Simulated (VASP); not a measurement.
Level of theory: PBEsol GGA, VASP's PBE PAW potentials (set 64) (plane waves; VASP).

The input files of a VASP run:

INCAR:
```
SIGMA  =  0.05
LWAVE  =  F
ENCUT  =  520
NELM  =  100   ! most electronic steps
EDIFF  =  1E-7   ! SCF stop (eV)
GGA  =  PS
LORBIT  =  11   ! lm-projected
LREAL  =  F   ! projection in real space or not
LASPH  =  T   ! aspherical one-centre terms
ICHARG  =  11   ! fixed density
PREC  =  Accurate
LMAXMIX  =  4
LCHARG  =  F
ALGO  =  Normal
SYSTEM  =  RhN
ISMEAR  =  0   ! Gaussian
```

KPOINTS:
```
k-points along high-symmetry lines
10
Line-mode
Reciprocal
  0.000000   0.000000   0.000000 ! GAMMA
  0.500000  -0.000000   0.000000 ! M

  0.500000  -0.000000   0.000000 ! M
  0.333333   0.333333   0.000000 ! K

  0.333333   0.333333   0.000000 ! K
  0.000000   0.000000   0.000000 ! GAMMA

  0.000000   0.000000   0.000000 ! GAMMA
  0.000000   0.000000   0.500000 ! A

  0.000000   0.000000   0.500000 ! A
  0.500000  -0.000000   0.500000 ! L

  0.500000  -0.000000   0.500000 ! L
  0.333333   0.333333   0.500000 ! H

  0.333333   0.333333   0.500000 ! H
  0.000000   0.000000   0.500000 ! A

  0.500000  -0.000000   0.500000 ! L
  0.500000  -0.000000   0.000000 ! M

  0.333333   0.333333   0.500000 ! H
  0.333333   0.333333   0.000000 ! K
```

POSCAR:
```
RhN
1.0
  2.9929758625   0.0000000000   0.0000000000
 -1.4964879312   2.5919929956   0.0000000000
  0.0000000000   0.0000000000   5.0717860197
Rh N
2 2
Cart
  0.0000000000   0.0000000000   0.0000000000
  0.0000000000   0.0000000000   2.5358930099
 -0.0000014965   1.7279961944   1.2679465049
  1.4964894278   0.8639968012   3.8038395148
```

POTCAR, in this order: Rh_pv N (PBE.64 set). Program: vasp_std. Read from the step before: CHGCAR.

What VASP printed:

File OSZICAR:
```
       N       E                     dE             d eps       ncg     rms          rms(c)
DAV:   1     0.427433226284E+03    0.42743E+03   -0.24901E+04  4344   0.186E+03
DAV:   2    -0.163557573204E+02   -0.44379E+03   -0.43798E+03  5200   0.539E+02
DAV:   3    -0.310743096226E+02   -0.14719E+02   -0.14524E+02  4720   0.103E+02
DAV:   4    -0.312713109658E+02   -0.19700E+00   -0.19690E+00  4872   0.120E+01
DAV:   5    -0.312740781868E+02   -0.27672E-02   -0.27671E-02  4736   0.138E+00
DAV:   6    -0.312741513867E+02   -0.73200E-04   -0.73199E-04  4872   0.213E-01
DAV:   7    -0.312741536377E+02   -0.22511E-05   -0.22514E-05  4736   0.359E-02
DAV:   8    -0.312741537258E+02   -0.88067E-07   -0.88267E-07  4672   0.661E-03
   1 F= -.31274154E+02 E0= -.31273402E+02  d E =-.150422E-02
```

OUTCAR:
```
 val. band max:       11.0266111780   @ k =   0.4259   0.1481   0.0000

 cond. band min:      11.0674921222   @ k =   0.2593   0.2593   0.0000



 k-point     1 :       0.0000    0.0000    0.0000
  band No.  band energies     occupation
      1     -36.6799      2.00000
      2     -35.9470      2.00000
      3     -35.8351      2.00000
      4     -35.8351      2.00000
      5     -35.7588      2.00000
      6     -35.7588      2.00000
      7      -6.0501      2.00000
      8      -3.7452      2.00000
      9       2.6212      2.00000
     10       4.3630      2.00000
     11       4.3630      2.00000
     12       5.2011      2.00000
     13       7.7384      2.00000
     14       7.7384      2.00000
     15       8.1486      2.00000
     16       8.1486      2.00000
     17       8.8750      2.00000
     18       9.1285      2.00000
     19       9.1285      2.00000
     20      10.1662      2.00000
     21      10.1662      2.00000
     22      12.5014      0.00000
     23      14.8262      0.00000
     24      14.8262      0.00000

 k-point     2 :       0.0556    0.0000    0.0000
  band No.  band energies     occupation
      1     -36.6786      2.00000
      2     -35.9464      2.00000
      3     -35.8417      2.00000
      4     -35.8367      2.00000
      5     -35.7647      2.00000
      6     -35.7602      2.00000
      7      -5.9992      2.00000
      8      -3.7701      2.00000
      9       2.6949      2.00000
     10       4.3794      2.00000
     11       4.3958      2.00000
     12       5.2042      2.00000
     13       7.5212      2.00000
     14       7.5976      2.00000
     15       7.6968      2.00000
     16       8.2002      2.00000
     17       9.1751      2.00000
     18       9.1842      2.00000
     19       9.3006      2.00000
     20      10.1591      2.00000
     21      10.3369      2.00000
     22      12.4894      0.00000
     23      14.6743      0.00000
     24      14.7854      0.00000

...
```

The density is held fixed in this step, so its total energy and stress have no physical meaning. The crystal is a metal in this calculation: 21 bands are filled at Γ but only 20 at M. The printed band maximum and minimum are just the highest filled and lowest empty levels among the sampled k-points, not the edges of a gap.

The structure was generated: RhN was put into the NiAs type type (P6_3/mmc), which need not be its known phase. It was relaxed first, which changed the volume by -16 %.
